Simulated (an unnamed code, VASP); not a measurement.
# RbTaSe3 (perovskite type (invented)): VASP beside the unnamed code, part 2 of 2

Aim: how closely do two programs agree when they are given the same cell, functional and k mesh? The cell is generated by rule, not measured, and may not be a known phase. The cell is taken from a series of runs on this material, whose earlier steps may have relaxed, scaled, displaced or heated it; both programs get it as it stands.

VASP 6.6.1 and the unnamed code.

So far: The structure; VASP: relaxation of cell and atoms, PBE.

## 3. The unnamed code: relaxation of cell and atoms, PBE

Level of this step: the unnamed code beside VASP: Kohn-Sham DFT, plane waves, PBE (unnamed code).

The unnamed code runs on its default PAW (the set named soft_2) files.

The same cell, functional, mesh and smearing now go to the unnamed code, which takes its cutoff from its data sets.

Input file input.yaml:

```yaml
crystal:
  lattice:
    - [5.24, 0.0, 0.0]
    - [0.0, 5.24, 0.0]
    - [0.0, 0.0, 5.24]
  atoms:
    - { symbol: Rb, position: [0.0, 0.0, 0.0] }
    - { symbol: Ta, position: [0.5, 0.5, 0.5] }
    - { symbol: Se, position: [0.5, 0.5, 0.0] }
    - { symbol: Se, position: [0.5, 0.0, 0.5] }
    - { symbol: Se, position: [0.0, 0.5, 0.5] }
kpoints:
  mp_grid: { grid: [8, 8, 8] }
hamiltonian:
  xc: pbe
scf:
  occupations: { method: gaussian, width: 0.1 }
output:
  forces: true
  stress: true
  eigenvalues: true
relax:
  adjacent_minimum: "off"
  f_tol: 0.005
  max_steps: 80
  cell: { stress_tol: 0.05 }
```

Command:

```
> dft run input.yaml --threads 4 --pin off --max-ram 9216MiB --backend cpu --events-out ev --progress --plain --runs-dir out
```

Numbers of over 12 decimals in the logs are rounded to 6 here.

What it wrote:

```text
Engine: dft, aarch64-unknown-linux-gnu
Pseudopotentials: kind: paw
Pseudopotential: Rb, paw, valence charge 9, recommended cutoff 420 eV (normal), Rb.paw
Pseudopotential: Ta, paw, valence charge 13, recommended cutoff 420 eV (normal), Ta.paw
Pseudopotential: Se, paw, valence charge 16, recommended cutoff 420 eV (normal), Se.paw
Functional definition: PBE
  parameter kappa = 0.804
  parameter beta = 0.066725
  exchange = pbe_x(kappa = kappa, mu = beta*pi^2/3)
  correlation = pbe_c(beta = beta)
Crystal: 5 atoms, lattice volume = 143.878 Å³
Basis set: ecut = 420 eV, 2801 PW (Γ), exchange–correlation on 72×72×72 points (8 copies of the dense FFT grid, shifted against one another)
Bands: 42, of which v1, the nominal top of the filled ones, is band 35 counted from 1 (34 counted from 0)
Symmetry: 48 space group operations
Space group: Pm-3m (ITA 221), of the structure as read, at distance tolerance 5.2e-5 Å
k-points: 35 of 512
Non-local potential: Rb, projectors of the file, l = 0: 3, l = 1: 2, l = 2: 2
Non-local potential: Ta, projectors of the file, l = 0: 3, l = 1: 2, l = 2: 2, l = 3: 1
Non-local potential: Se, projectors of the file, l = 0: 2, l = 1: 2, l = 2: 3, l = 3: 1
PAW form: soft (Blöchl's): semilocal exchange-correlation on the pseudo side does not see the compensation charge
PAW one-centre angular grid: Rb, 110 points (default); XC on 64 Gauss nodes
PAW one-centre angular grid: Ta, 590 points (default); XC on 64 Gauss nodes
PAW one-centre angular grid: Se, 590 points (default); XC on 64 Gauss nodes
Initial density: superposition of atomic densities (neutral atoms: chi_scale 0, normalization atom), corrected by the library's trained network
Initial wavefunctions: pseudopotential atomic-orbital guess
Functional: x = pbe(κ = 0.804, μ = 0.219515), c = pbe(β = 0.066725)
SCF iter   1: F=—  HF=-29610.615337 eV  |F-HF|=—  |Δ(HF+E_count)|=         —  Δρ=1.98e-3  dr2=7.13e-3  ethr=1.77e-3  ⟨swp⟩=6.7  Hψ=5664  notcnv=0
preconditioner: auto → LDOS  [metal: Δε(μ)=0.085 eV  Ē_g=9.085 eV  σ=0.100 eV  W_gap=0.44  n_scr=32 (ndim 8)  ℏωp=17.0 eV  f_vac=0.060  D(μ)=2.18/eV (n_scr^D=6)  β→1.0]
SCF iter   2: F=—  HF=-29610.616504 eV  |F-HF|=—  |Δ(HF+E_count)|=   1.17e-3  Δρ=9.37e-4  dr2=3.63e-3  ethr=1.02e-5  ⟨swp⟩=2.0  Hψ=2660  notcnv=0  defer=1
SCF iter   3: F=—  HF=-29610.615918 eV  |F-HF|=—  |Δ(HF+E_count)|=   5.87e-4  Δρ=1.08e-4  dr2=2.25e-5  ethr=5.18e-6  ⟨swp⟩=2.1  Hψ=1623  notcnv=0  defer=1
SCF iter   4: F=—  HF=-29610.615829 eV  |F-HF|=—  |Δ(HF+E_count)|=   8.91e-5  Δρ=2.51e-5  dr2=8.37e-7  ethr=3.21e-8  ⟨swp⟩=2.2  Hψ=2662  notcnv=0  defer=1
SCF iter   5: F=—  HF=-29610.615830 eV  |F-HF|=—  |Δ(HF+E_count)|=   1.13e-6  Δρ=8.47e-6  dr2=1.38e-7  ethr=1.20e-9  ⟨swp⟩=2.0  Hψ=2597  notcnv=0  defer=1
SCF iter   6: F=-29610.615830 eV  HF=-29610.615830 eV  |F-HF|=5.75e-10  |Δ(HF+E_count)|=   7.97e-8  Δρ=2.20e-6  dr2=7.19e-9  ethr=1.43e-10  ⟨swp⟩=8.3  Hψ=6082  notcnv=0
SCF 1 converged in 6 iterations: F = -29610.615830 eV  dr2 = 7.19e-9
  greatest PAW one-centre occupation: 1.000 electrons in one spin orbital (limit 2), on the Se atom at site 4 (counted from 0), in its partial waves of l = 2
relax step   1: F+E_penalty+E_count = -29610.61582978 eV  Δ(F+E_penalty+E_count) = +0.000e0 eV  max|allowed force component| = 5.496e-30 eV/Å  Δτ_max = 0.0000 Å  P = -3.444 GPa  Ω = 143.878 Å³  (6 SCF iters, dr2 threshold 1.00e-7 eV, accepted)
[...]
relax step   2: F+E_penalty+E_count = -29610.69782441 eV  Δ(F+E_penalty+E_count) = -8.199e-2 eV  max|allowed force component| = 8.592e-30 eV/Å  Δτ_max = 0.0000 Å  P = +1.572 GPa  Ω = 132.392 Å³  energy of the carried Pulay correction = +9.596e-4 eV  (6 SCF iters, dr2 threshold 5.00e-7 eV, accepted)
[...]
relax step   3: F+E_penalty+E_count = -29610.71206336 eV  Δ(F+E_penalty+E_count) = -1.424e-2 eV  max|allowed force component| = 2.722e-29 eV/Å  Δτ_max = 0.0000 Å  P = -0.162 GPa  Ω = 135.790 Å³  energy of the carried Pulay correction = +6.675e-4 eV  (5 SCF iters, dr2 threshold 5.00e-7 eV, accepted)
[...]
relax step   4: F+E_penalty+E_count = -29610.71226249 eV  Δ(F+E_penalty+E_count) = -1.991e-4 eV  max|allowed force component| = 4.339e-30 eV/Å  Δτ_max = 0.0000 Å  P = -0.006 GPa  Ω = 135.464 Å³  energy of the carried Pulay correction = +6.952e-4 eV  (4 SCF iters, dr2 threshold 6.59e-8 eV, accepted)
[...]
relax step   5: F+E_penalty+E_count = -29610.71163052 eV  Δ(F+E_penalty+E_count) = +6.320e-4 eV  max|allowed force component| = 4.865e-30 eV/Å  Δτ_max = 0.0000 Å  P = -0.009 GPa  Ω = 135.464 Å³  stress off target by 8.92e-3 GPa  SCF on the basis re-selected at this cell (its energy is not comparable with the rows above)  (5 SCF iters)
basis re-selected at this cell: Δ(F+E_penalty+E_count) = +6.320e-4 eV, ΔP = -0.003 GPa vs the last step (what re-selecting the basis moved, of the pressure what is left beyond the Pulay correction that the steps carried, after the strain that the cell walked since its last selection, with what the two solves' SCF thresholds leave and, on support functions, any second-order correction that the steps lacked; it is no m [...]
SCF converged after 5 iterations
Free energy (F): -29610.711631 eV
Harris-Foulkes:  -29610.711631 eV  (|F-HF|=3.64e-12)
Internal energy: -29610.698879 eV  (E = F + TS)
E sigma→0 (E₀):  -29610.705255 eV
Entropy (-TS):   -0.012752 eV (-2.550 meV/atom)
Fermi energy:    8.225410 eV
--- Per-component energies (eV) ---
  E_band       = -1434.769719
  E_kinetic    = 913.642255
  E_local      = -9526.621786  (includes V_loc(G=0)·N_el)
  E_nonlocal   = -1602.249096
  E_hartree    = 4453.483928
  E_xc         = -661.999009
  E_vxc        = -635.944316  (∫ρ·V_xc dr)
  E_paw        = -16746.958633  (= ΣΔE_a)
  E_vpaw       = 509.437106  (= ΣTr[D̂ρ^β])
  E_aug_tail   = -0.001580  (compensation charges beyond the density's cutoff)
  E_ewald      = -6439.994957
  E_smearing   = -0.012752  (= −TS)
  E_closure    = -0.000000  (closes the sum)
  Σ components = -29610.711631   (vs F -29610.711631, Δ=0.00e0)
--- Forces (eV/Å), atoms counted from 1 ---
  atom   1  Rb     0.00000000    -0.00000000     0.00000000
  atom   2  Ta     0.00000000    -0.00000000     0.00000000
  atom   3  Se    -0.00000000    -0.00000000     0.00000000
  atom   4  Se     0.00000000    -0.00000000     0.00000000
  atom   5  Se    -0.00000000     0.00000000    -0.00000000
  max |Σ_I F_I| component: 7.23e-30 eV/Å
--- Stress (GPa, compression-positive) ---
       -0.008922      -0.000000      -0.000000
       -0.000000      -0.008922       0.000000
       -0.000000       0.000000      -0.008922
  P = ⅓ Tr σ = -0.0089 GPa (-0.089 kbar)
--- Band table (eV; the first three rows and the last of 35) ---
  k-point 0: bands = [... 31 lower, 7.0357, 7.5401, 7.5401, 7.5401, 7.7498, 7.7498, 7.7498, 9.5301, ... 3 higher]
  k-point 1: bands = [... 31 lower, 6.9468, 7.1611, 7.4907, 7.4907, 7.5481, 8.3213, 8.3213, 9.5373, ... 3 higher]
  k-point 2: bands = [... 31 lower, 6.4050, 6.7514, 7.4468, 7.4468, 7.5676, 9.1229, 9.1229, 9.5512, ... 3 higher]
  k-point 34: bands = [... 31 lower, 4.2081, 8.3733, 8.3733, 8.3733, 10.3677, 10.3677, 10.3677, 12.2563, ... 3 higher]
--- Relaxed structure (4 steps of the walk, 4 accepted, 1 SCFs on fresh bases) ---
  F+E_penalty+E_count = -29610.71163052 eV   max|allowed force component| = 4.865e-30 eV/Å   (the final SCF, on the basis selected at the relaxed cell)
  cell:  # Å, volume = 135.4641 Å³
    - [5.135800, 0, 0]
    - [0, 5.135800, 0]
    - [0, 0, 5.135800]
  atoms:
    - { symbol: Rb, position: [0, 0, 0] }
    - { symbol: Ta, position: [0.5, 0.5, 0.5] }
    - { symbol: Se, position: [0.5, 0.5, 0] }
    - { symbol: Se, position: [0.5, 0, 0.5] }
    - { symbol: Se, position: [0, 0.5, 0.5] }
```

Elapsed: 14 s, on 4 threads of Arm Neoverse V2, shared host; peak memory 0.58 GiB.

## 4. Comparison

Known differences besides the potentials themselves: the data sets hold 70 valence electrons in the unnamed code (on its default PAW (the set named soft_2) files) and 38 in VASP; the cutoff is 420 eV in the unnamed code and 600 eV in VASP; the unnamed code adds a Pulay correction to the stress that steers its cell, VASP none. Total energies have different zeros and are not compared.

Both answers:

```
                                         quantity  unnamed   VASP  difference
                                      volume (Å³)  135.46  135.71     -0.18 %
edge a after relaxation, in the typed setting (Å)   5.136   5.139     -0.06 %
```

## 5. What came out

| Quantity | Value |
| --- | --- |
| difference in volume (relaxation of cell and atoms, PBE) | -0.18 % |

The difference in volume is -0.18 % (relaxation of cell and atoms, PBE), within the 1.2 % picked in this series as the mark of a large difference, as far as the stopping tolerances let one tell. The data sets hold unlike numbers of valence electrons (70 in the unnamed code and 38 in VASP), so part of the differences may come from the potentials. How closely two codes agree says nothing of how well the functional describes the real material.

[Lines on the potential files, build, host, timing and source positions are cut from VASP's logs without a mark.]

[Logs are printed without paths, hosts, clocks, repeated set-up lines and the standing remarks that a program may print on its own settings, such as how far it seeks lower states.]

[Hosts, paths, dates, database ids (printed as entryN), source tags and the programs' standing remarks are cut or masked in the printed files.]

[VASP runs that did not converge can be left out without a line of their own.]
